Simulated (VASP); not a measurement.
Calculation: r2SCAN meta-GGA, VASP's PBE PAW potentials (set 64) (plane waves; VASP).

Input for VASP

**KPOINTS**
```
Automatic mesh
0
Gamma
10 10 4
0 0 0
```

INCAR:
```
! general
SYSTEM   =  TiO
PREC     =  Accurate
ENCUT    =  520
LREAL    =  .False.
LASPH    =  .True.

! electronic loop
EDIFF    =  1E-7
NELM     =  100
ALGO     =  Normal
LMAXMIX  =  4
LMIXTAU  =  .True.

! smearing
ISMEAR   =  -5

! functional
METAGGA  =  R2SCAN

! ions
ISIF     =  2

! output
LWAVE    =  .False.
LCHARG   =  .False.
LORBIT   =  11
NEDOS    =  601

! other
LEFG     =  .True.
```

### POSCAR
```
TiO
2.9864780
  0.9999999161   0.0000000000   0.0000000000
 -0.4999999581   0.8660253257   0.0000000000
  0.0000000000   0.0000000000   2.0403257512
Ti O
2 2
Direct
  0.3333330000   0.6666670000   0.0317734202
  0.6666670000   0.3333330000   0.5317734202
  0.3333330000   0.6666670000   0.3432265798
  0.6666670000   0.3333330000   0.8432265798
```

File KPOINTS_OPT:
```
k-points along high-symmetry lines
6
Line-mode
Reciprocal
  0.000000   0.000000   0.000000 ! GAMMA
  0.500000  -0.000000   0.000000 ! M

  0.500000  -0.000000   0.000000 ! M
  0.333333   0.333333   0.000000 ! K

  0.333333   0.333333   0.000000 ! K
  0.000000   0.000000   0.000000 ! GAMMA

  0.000000   0.000000   0.000000 ! GAMMA
  0.000000   0.000000   0.500000 ! A

  0.000000   0.000000   0.500000 ! A
  0.500000  -0.000000   0.500000 ! L

  0.500000  -0.000000   0.500000 ! L
  0.333333   0.333333   0.500000 ! H

  0.333333   0.333333   0.500000 ! H
  0.000000   0.000000   0.500000 ! A

  0.500000  -0.000000   0.500000 ! L
  0.500000  -0.000000   0.000000 ! M

  0.333333   0.333333   0.500000 ! H
  0.333333   0.333333   0.000000 ! K
```

POTCAR, in this order: Ti_sv O (PBE.64 set). Program: vasp_std.

The path is coarsely sampled, so an indirect gap can come out somewhat too large. The run is not spin-polarised: magnetic states, which could lie lower for Ti(II) with its two d electrons, were not tried here.

**Question.** What does the run give for the energy per atom (σ→0), band gap (over mesh and band path)?

**Answer.** 
- energy per atom (σ→0): -11.907 eV/atom
- band gap (over mesh and band path): 0.43 eV

OSZICAR:
```
...
DAV:  21    -0.476270801917E+02    0.14062E-05   -0.13040E-07  1254   0.376E-03    0.546E-04
DAV:  22    -0.476270810823E+02   -0.89064E-06   -0.14601E-07  1272   0.352E-03    0.413E-04
DAV:  23    -0.476270799950E+02    0.10873E-05   -0.35671E-08  1116   0.202E-03    0.180E-04
DAV:  24    -0.476270798339E+02    0.16108E-06   -0.30524E-08  1104   0.155E-03    0.139E-04
DAV:  25    -0.476270798819E+02   -0.48028E-07   -0.73032E-09  1050   0.901E-04
   1 F= -.47627080E+02 E0= -.47627080E+02  d E =0.000000E+00
       N       E                     dE             ncg
       N       E                     dE             ncg
```

The structure was generated: TiO was put into the wurtzite type (P6_3mc), which need not be its known phase. It was relaxed first, which changed the volume by -34 %.
